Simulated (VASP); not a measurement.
Input of a VASP 6.6.1 run:

INCAR

```
SYSTEM = WSeS
  ALGO = Normal
  DIPOL = 0.5 0.5 0.391
  EDIFF = 1E-6
  ENCUT = 520
  GGA = PE
  IDIPOL = 3
  ISIF = 2
  ISMEAR = 0
  IVDW = 12
  LASPH = .TRUE.
  LCHARG = .TRUE.
  LDIPOL = .TRUE.
  LELF = .TRUE.
  LREAL = .FALSE.
  LVACPOTAV = .TRUE.
  LVHAR = .TRUE.
  LWAVE = .FALSE.
  NBANDS = 35
  NELM = 60
  PREC = Accurate
  SIGMA = 0.05
```

Contents of KPOINTS:

```
k-points
0
G
  9 9 1
  0 0 0
```

Contents of POSCAR:

```
WSeS
1.0
    3.2215141465      0.0000000000      0.0000000000
   -1.6107570732      2.7899130895      0.0000000000
    0.0000000000      0.0000000000     24.0220196160
W S Se
2 2 2
Direct
    0.0000000000      0.0000000000      0.2588654912
    0.3333333333      0.6666666667      0.5286600343
    0.3333333333      0.6666666667      0.3230789889
    0.6666666667      1.3333333333      0.5928735320
    0.3333333333      0.6666666667      0.1873281294
    0.6666666667      1.3333333333      0.4571226726
```

Potentials or basis: VASP PAW PBE potentials, release 64 (W_sv, S, Se).

The run is started by

```bash
$ cat potpaw_PBE.64/W_sv/POTCAR potpaw_PBE.64/S/POTCAR potpaw_PBE.64/Se/POTCAR > POTCAR
$ mpirun -np 1 vasp_std > vasp.out
```

Question: What does it give for the largest force?

Answer: 0.097 eV/Å.

Question: Estimate the ionisation potential of the upper face.

Answer: 5.72 eV.

Forces on the atoms (eV/Å):
```
W    0.000  0.000  0.096
W    0.000  0.000  0.004
S    0.000  0.000  0.035
S    0.000  0.000 -0.005
Se   0.000  0.000 -0.033
Se   0.000  0.000 -0.097
```

Run time: the PBE+D3(BJ) single point behind this (6 atoms in its input) took 3 min of wall time on one MPI rank of Intel Xeon Platinum 8259CL (Skylake/Cascade Lake). The host was shared with other jobs, which can slow a run.
